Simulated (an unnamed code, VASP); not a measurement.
## WSe2 (2H-WSe2 bilayer, 2H (AA')) in two plane-wave programs

Aim: how closely do two programs agree when they are given the same cell, functional and k mesh? Of the first pair: The structure shown is the start of the unnamed-code relaxation below; VASP solves that cell, so the two are compared at the walk's first step.

Program: the unnamed code. Level of theory: plane waves, with VASP 6.6.1 beside it; PBE with D3(BJ). Results are calculated unless marked as measured.

## 1. Starting point

The cell holds 6 atoms: 4 Se and 2 W. Cell: a = 3.320 Å, b = 3.320 Å, c = 52.181 Å, α = 90.0°, β = 90.0°, γ = 120.0°. Vacuum lies along c.

## 2. The unnamed code: relaxation, PBE with D3(BJ)

The unnamed code runs on its default PAW (the set named soft_2) files.

The two programs are compared at the cell with which this relaxation starts, whose forces are those of its first step.

input.yaml

```yaml
crystal:
  lattice:
    - [3.32, 0.0, 0.0]
    - [-1.66, 2.8752043406, 0.0]
    - [0.0, 0.0, 52.180695867]
  atoms:
    - { symbol: Se, position: [0.3333333333, 0.6666666667, 0.3986148451] }
    - { symbol: W, position: [0.0, 0.0, 0.4344551867] }
    - { symbol: Se, position: [0.3333333333, 0.6666666667, 0.4702955284] }
    - { symbol: Se, position: [0.0, 0.0, 0.5297044716] }
    - { symbol: W, position: [0.3333333333, 0.6666666667, 0.5655448133] }
    - { symbol: Se, position: [0.0, 0.0, 0.6013851549] }
  periodic: [true, true, false]
kpoints:
  mp_grid: { grid: [12, 12, 1] }
hamiltonian:
  xc: pbe
  dispersion: d3bj
scf:
  occupations: { method: fermi_dirac, width: 0.05 }
  convergence: { dr2_threshold: 1.0e-09 }
relax:
  f_tol: 0.004
  max_steps: 90
  cell: {}
output:
  write_potential: true
  write_density: true
  volumetric_format: npy
```

Started as:

```console
dft run input.yaml --threads 4 --pin off --max-ram 8192MiB --backend cpu --events-out ev --progress --plain --runs-dir out
```

Numbers of over 12 decimals in the logs are rounded to 6 here.

Log:

```text
Warning: relax.cell: scf.convergence.dr2_threshold = 1e-9 eV is looser than the 1.41654749569e-10 eV advised for a relaxation that steers and ends on the stress (1e-10 eV for each atom of the cell: 6, times the square of relax.cell.stress_2d_tol = 0.05 N/m over 20.6 Å (the atoms' height at the walk's start and 5 Å past either face), 2.429e-2 GPa, over a crystal's default 0.05). What an SCF threshold leaves in a stress goes as its square root, and in the free energy as the threshold itself, and one threshold admits the most on a small cell: [figures from the program's tests cut] Set scf.convergence.dr2_threshold to 1.41654749569e-10 eV or tighter. [rest of the remark cut]
Engine: dft, x86_64-unknown-linux-gnu
Pseudopotentials: kind: paw
Pseudopotential: Se, paw, valence charge 16, recommended cutoff 420 eV (normal), Se.paw
Pseudopotential: W, paw, valence charge 14, recommended cutoff 420 eV (normal), W.paw
Functional definition: PBE
  parameter kappa = 0.804
  parameter beta = 0.066725
  exchange = pbe_x(kappa = kappa, mu = beta*pi^2/3)
  correlation = pbe_c(beta = beta)
Crystal: 6 atoms, lattice volume = 498.100 Å³
Basis set: ecut = 420 eV, 9895 PW (Γ), exchange–correlation on 48×48×720 points (8 copies of the dense FFT grid, shifted against one another)
Bands: 56, of which v1, the nominal top of the filled ones, is band 46 counted from 1 (45 counted from 0)
Symmetry: 12 space group operations
Space group: P-3m1 (ITA 164), of the structure as read, at distance tolerance 7.9e-5 Å
k-points: 19 of 144
Non-local potential: Se, projectors of the file, l = 0: 2, l = 1: 2, l = 2: 3, l = 3: 1
Non-local potential: W, projectors of the file, l = 0: 3, l = 1: 2, l = 2: 2, l = 3: 1
PAW form: soft (Blöchl's): semilocal exchange-correlation on the pseudo side does not see the compensation charge
PAW one-centre angular grid: Se, 590 points (default); XC on 64 Gauss nodes
PAW one-centre angular grid: W, 590 points (default); XC on 64 Gauss nodes
Initial density: superposition of atomic densities (neutral atoms: chi_scale 0, normalization atom), corrected by the library's trained network
Initial wavefunctions: pseudopotential atomic-orbital guess
Functional: x = pbe(κ = 0.804, μ = 0.219515), c = pbe(β = 0.066725)
SCF iter   1: F=—  HF=-42650.464051 eV  |F-HF|=—  |Δ(HF+E_count)|=         —  Δρ=2.59e-3  dr2=7.00e-2  ethr=1.77e-3  ⟨swp⟩=14.4  Hψ=5806  notcnv=0
preconditioner: auto → Resta (q_TF=auto, 2.059 Å⁻¹)  ε∞=2.5  [insulator: Δε(μ)=0.835 eV  Ē_g=8.019 eV  σ=0.050 eV  W_gap=1.00  n_scr=34 (ndim 8)  ℏωp=10.0 eV  f_vac=0.727  D(μ)=0.00/eV (n_scr^D=0)  ε∞_Penn≈2.5  vacuum switching on, ρ_ref=4.7e-3 e/Å³]
SCF iter   2: F=—  HF=-42650.489261 eV  |F-HF|=—  |Δ(HF+E_count)|=   2.52e-2  Δρ=2.30e-3  dr2=2.41e-1  ethr=7.61e-5  ⟨swp⟩=3.1  Hψ=2582  notcnv=0  defer=40
SCF iter   3: F=—  HF=-42650.474270 eV  |F-HF|=—  |Δ(HF+E_count)|=   1.50e-2  Δρ=1.13e-3  dr2=9.35e-3  ethr=7.61e-5  ⟨swp⟩=2.9  Hψ=1648  notcnv=0  defer=40
SCF iter   4: F=—  HF=-42650.477853 eV  |F-HF|=—  |Δ(HF+E_count)|=   3.58e-3  Δρ=7.87e-4  dr2=1.34e-2  ethr=1.02e-5  ⟨swp⟩=3.1  Hψ=1743  notcnv=0  defer=40
SCF iter   5: F=—  HF=-42650.476703 eV  |F-HF|=—  |Δ(HF+E_count)|=   1.15e-3  Δρ=1.02e-4  dr2=7.64e-5  ethr=1.02e-5  ⟨swp⟩=2.8  Hψ=1495  notcnv=0  defer=40
SCF iter   6: F=—  HF=-42650.476743 eV  |F-HF|=—  |Δ(HF+E_count)|=   3.96e-5  Δρ=4.43e-5  dr2=2.29e-5  ethr=8.30e-8  ⟨swp⟩=4.0  Hψ=2189  notcnv=0  defer=40
SCF iter   7: F=—  HF=-42650.476756 eV  |F-HF|=—  |Δ(HF+E_count)|=   1.36e-5  Δρ=1.81e-5  dr2=2.84e-6  ethr=2.49e-8  ⟨swp⟩=2.4  Hψ=1602  notcnv=0  defer=40
SCF iter   8: F=—  HF=-42650.476631 eV  |F-HF|=—  |Δ(HF+E_count)|=   1.25e-4  Δρ=8.77e-6  dr2=1.27e-6  ethr=3.09e-9  ⟨swp⟩=3.4  Hψ=2002  notcnv=0  defer=40
SCF iter   9: F=—  HF=-42650.476632 eV  |F-HF|=—  |Δ(HF+E_count)|=   1.69e-7  Δρ=4.42e-6  dr2=2.66e-7  ethr=1.38e-9  ⟨swp⟩=2.5  Hψ=1383  notcnv=0  defer=40
SCF iter  10: F=—  HF=-42650.476631 eV  |F-HF|=—  |Δ(HF+E_count)|=   1.30e-8  Δρ=8.23e-7  dr2=9.36e-9  ethr=2.89e-10  ⟨swp⟩=3.2  Hψ=1890  notcnv=0  defer=40
SCF iter  11: F=—  HF=-42650.476631 eV  |F-HF|=—  |Δ(HF+E_count)|=   4.75e-9  Δρ=4.57e-7  dr2=5.70e-9  ethr=1.02e-11  ⟨swp⟩=3.2  Hψ=2166  notcnv=0  defer=40
SCF iter  12: F=—  HF=-42650.476631 eV  |F-HF|=—  |Δ(HF+E_count)|=   1.29e-9  Δρ=2.44e-7  dr2=4.29e-9  ethr=6.19e-12  ⟨swp⟩=2.9  Hψ=1519  notcnv=0  defer=40
[...]
eigensolver tolerance schedule: the retry pair's looser diagonalisation over-reported the residual by 1610.86 of it (diagonalisation noise at 0.27 of the residual, at the tolerance the schedule requests for it); recorded, not acted on — ethr = c·dr2/N_el stays at c = 1.0e-1
preconditioner: auto → Resta (q_TF=auto, 2.067 Å⁻¹)  ε∞=2.3  [insulator: Δε(μ)=1.284 eV  Ē_g=8.864 eV  σ=0.050 eV  W_gap=1.00  n_scr=34 (ndim 8)  ℏωp=10.1 eV  f_vac=0.743  D(μ)=0.00/eV (n_scr^D=0)  ε∞_Penn≈2.3  vacuum switching on, ρ_ref=5.7e-3 e/Å³]
SCF iter   2: F=—  HF=-42651.651742 eV  |F-HF|=—  |Δ(HF+E_count)|=   1.11e-4  Δρ=9.52e-6  dr2=7.06e-8  ethr=2.54e-10  ⟨swp⟩=5.7  Hψ=3519  notcnv=0
SCF iter   3: F=—  HF=-42651.651742 eV  |F-HF|=—  |Δ(HF+E_count)|=   4.68e-8  Δρ=2.80e-6  dr2=3.56e-8  ethr=7.68e-11  ⟨swp⟩=2.9  Hψ=2193  notcnv=0
SCF iter   4: F=—  HF=-42651.651742 eV  |F-HF|=—  |Δ(HF+E_count)|=   1.16e-9  Δρ=1.16e-6  dr2=1.14e-8  ethr=3.87e-11  ⟨swp⟩=3.0  Hψ=1703  notcnv=0
SCF iter   5: F=-42651.651742 eV  HF=-42651.651742 eV  |F-HF|=3.49e-10  |Δ(HF+E_count)|=   1.19e-9  Δρ=3.62e-7  dr2=4.96e-10  ethr=1.09e-12  ⟨swp⟩=16.6  Hψ=9293  notcnv=0
SCF 8 converged in 5 iterations: F = -42651.651742 eV  dr2 = 4.96e-10
relax step   8: F+E_penalty+E_count = -42651.65174207 eV  Δ(F+E_penalty+E_count) = +4.978e-4 eV  max|allowed force component| = 1.107e-3 eV/Å  Δτ_max = 0.0000 Å  P = +0.002 N/m  Ω = 486.842 Å³  fix = [c, alpha, beta]  reactions: c +0.000 N/m  stress off target by 1.88e-3 N/m on what of the cell is left free  SCF on the basis re-selected at this cell (its energy is not comparable with the rows above)  (5 SCF iters)
basis re-selected at this cell: Δ(F+E_penalty+E_count) = +4.978e-4 eV, ΔP = +0.006 N/m vs the last step (what re-selecting the basis moved, of the pressure what is left beyond the Pulay correction that the steps carried, after the strain that the cell walked since its last selection, with what the two solves' SCF thresholds leave and, on support functions, any second-order correction that the steps lacked; it is no m [...]
WARN: The output density's exchange-correlation potential varies sharply where the density is thin. Do not read a vacuum level from v_tot or v_xc, or from such a field of the output density. On a cell that repeats whose density bears no net charge and no dipole along the vacuum's axis use v_es (v_loc + v_h of the components); under efield.dipole_correction with no amplitude use v_es + v_field, which holds any externa [...]
SCF converged after 5 iterations
Free energy (F): -42651.651742 eV
Harris-Foulkes:  -42651.651742 eV  (|F-HF|=3.49e-10)
Internal energy: -42651.651742 eV  (E = F + TS)
E sigma→0 (E₀):  -42651.651742 eV
Entropy (-TS):   -0.000000 eV (-0.000 meV/atom)
Fermi energy:    -4.312972 eV
--- Per-component energies (eV) ---
  E_band       = -3312.300605
  E_kinetic    = 1378.867334
  E_local      = -748330.947862  (includes V_loc(G=0)·N_el)
  E_nonlocal   = -2379.777612
  E_hartree    = 373134.421330
  E_xc         = -952.915518
  E_vxc        = -873.354480  (∫ρ·V_xc dr)
  E_paw        = -24771.117914  (= ΣΔE_a)
  E_vpaw       = 624.073954  (= ΣTr[D̂ρ^β])
  E_aug_tail   = -0.002502  (compensation charges beyond the density's cutoff)
  E_ewald      = 359272.241008
  E_disp       = -2.420007  (pairwise vdW)
  E_smearing   = -0.000000  (= −TS)
  E_closure    = -0.000000  (closes the sum)
  Σ components = -42651.651742   (vs F -42651.651742, Δ=0.00e0)
--- Forces (eV/Å), atoms counted from 1 ---
  atom   1  Se     0.00000000     0.00000000     0.00086550
  atom   2  W     -0.00000000    -0.00000000    -0.00070757
  atom   3  Se     0.00000000     0.00000000    -0.00110680
  atom   4  Se    -0.00000000    -0.00000000     0.00110680
  atom   5  W      0.00000000     0.00000000     0.00070757
  atom   6  Se    -0.00000000    -0.00000000    -0.00086550
  max |Σ_I F_I| component: 2.17e-19 eV/Å
--- 2D stress c σ (N/m, compression-positive) ---
        0.001885       0.000000       0.000000
        0.000000       0.001885       0.000000
        0.000000       0.000000       0.000000
  P = ½ c Tr σ = 0.0019 N/m
--- Band table (eV; the first three rows and the last of 19) ---
  k-point 0: bands = [... 42 lower, -6.2115, -6.2115, -5.6604, -4.9220, -2.1113, -2.1113, -2.0598, -2.0598, ... 6 higher]
  k-point 1: bands = [... 42 lower, -6.2704, -6.1182, -5.6566, -5.0495, -2.3624, -2.3218, -2.3018, -2.2382, ... 6 higher]
  k-point 2: bands = [... 42 lower, -6.5344, -6.2160, -5.7468, -5.4809, -3.0458, -2.7649, -2.5317, -2.4556, ... 6 higher]
  k-point 18: bands = [... 42 lower, -7.4337, -7.4337, -5.1503, -5.0015, -3.3765, -3.3765, -2.6557, -1.9829, ... 6 higher]
  the weakly bound empty levels are not read free of the cell's end (no_gap_told)
--- Relaxed structure (7 steps of the walk, 6 accepted, 1 SCFs on fresh bases) ---
  F+E_penalty+E_count = -42651.65174207 eV   max|allowed force component| = 1.107e-3 eV/Å   (the final SCF, on the basis selected at the relaxed cell)
  cell:  # Å, volume = 486.8422 Å³
    - [3.282267, 0, 0]
    - [-1.641133, 2.842526, 0]
    - [0, 0, 52.180695867]
  atoms:
    - { symbol: Se, position: [0.333333, 0.666667, 0.406364] }
    - { symbol: W, position: [9.251858539620023e-18, -5.088522196306341e-17, 0.438657] }
    - { symbol: Se, position: [0.333333, 0.666667, 0.470937] }
    - { symbol: Se, position: [9.251858539620023e-18, -5.088522196306341e-17, 0.529063] }
    - { symbol: W, position: [0.333333, 0.666667, 0.561343] }
    - { symbol: Se, position: [9.251858539620017e-18, -5.088522196306341e-17, 0.593636] }
```

It took 79 s on 4 threads of Intel Xeon at 2.70GHz, shared host; peak memory 1.3 GiB.

Reading the cycles: dr2 is the Hartree energy of the density residual (eV), the measure of convergence; HF is the Harris–Foulkes estimate of the energy, which meets the free energy F at convergence.

[end of part 1 of 2]

[Lines on the potential files, build, host, timing and source positions are cut from VASP's logs without a mark.]

[Logs are printed without paths, hosts, clocks, repeated set-up lines and the standing remarks that a program may print on its own settings, such as how far it seeks lower states.]

[Hosts, paths, dates, database ids (printed as entryN), source tags and the programs' standing remarks are cut or masked in the printed files.]

[VASP runs that did not converge can be left out without a line of their own.]
